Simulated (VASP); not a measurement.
Level of theory: LDA (Ceperley-Alder, Perdew-Zunger), VASP's LDA PAW potentials (set 64) (plane waves; VASP).

VASP ran on this input.

KPOINTS:
```
Automatic mesh
0
Gamma
8 8 8
0 0 0
```

**INCAR**
```
! general
SYSTEM  = InAs
PREC    = Accurate
ENCUT   = 500
LREAL   = .FALSE.
LASPH   = .TRUE.

! electronic loop
EDIFF   = 1E-6
NELM    = 100
ALGO    = Normal
LMAXMIX = 4

! smearing
ISMEAR  = 0
SIGMA   = 0.05

! ions
IBRION  = 2
NSW     = 40
ISIF    = 3
EDIFFG  = -0.02
PSTRESS = 300

! output
LWAVE   = .FALSE.
LCHARG  = .FALSE.
```

POSCAR:
```
InAs
1.0
  0.0000000000   2.8168628232   2.8168628232
  2.8168628232   0.0000000000   2.8168628232
  2.8168628232   2.8168628232   0.0000000000
In As
1 1
Cartesian
  0.0000000000   0.0000000000   0.0000000000
  1.4084314116   1.4084314116   1.4084314116
```

POTCAR, in this order: In_d As (LDA.64 set). Program: vasp_std.

Energy and stress use the plane-wave basis of the starting cell. Unless said otherwise, spin-orbit coupling is left out, though it shifts the bands of the heavy elements here.

Question: Estimate the energy per atom (σ→0), volume per atom, band gap (on the k-mesh).

Answer: 
```yaml
energy per atom (σ→0): -4.045 eV/atom
band gap (on the k-mesh): 0.85 eV
volume_per_atom: 21.01 Å³/atom
```

OSZICAR:
```
...
       N       E                     dE             d eps       ncg     rms          rms(c)
DAV:   1    -0.809122258190E+01    0.21573E-01   -0.34737E-02   954   0.472E+00    0.270E-01
DAV:   2    -0.808995133513E+01    0.12712E-02   -0.26616E-03   959   0.159E+00    0.854E-02
DAV:   3    -0.808975017891E+01    0.20116E-03   -0.54647E-04  1002   0.653E-01    0.625E-02
DAV:   4    -0.808974811826E+01    0.20606E-05   -0.33075E-05   774   0.614E-02    0.464E-02
DAV:   5    -0.808974240965E+01    0.57086E-05   -0.44757E-06   900   0.237E-02    0.197E-02
DAV:   6    -0.808974186466E+01    0.54499E-06   -0.46980E-07   432   0.111E-02
   4 F= -.22347869E+00 E0= -.22347869E+00  d E =-.897032E-01
```

The compound is InAs in the zinc blende structure. This run relaxes it under an external pressure of 30 GPa, where the structure is hypothetical: real InAs changes to denser phases at much lower pressure. F and E0 in the last line of OSZICAR include the pressure-volume term, which the energy per atom leaves out. Symmetry was kept, so distortions that lower it aren't found.
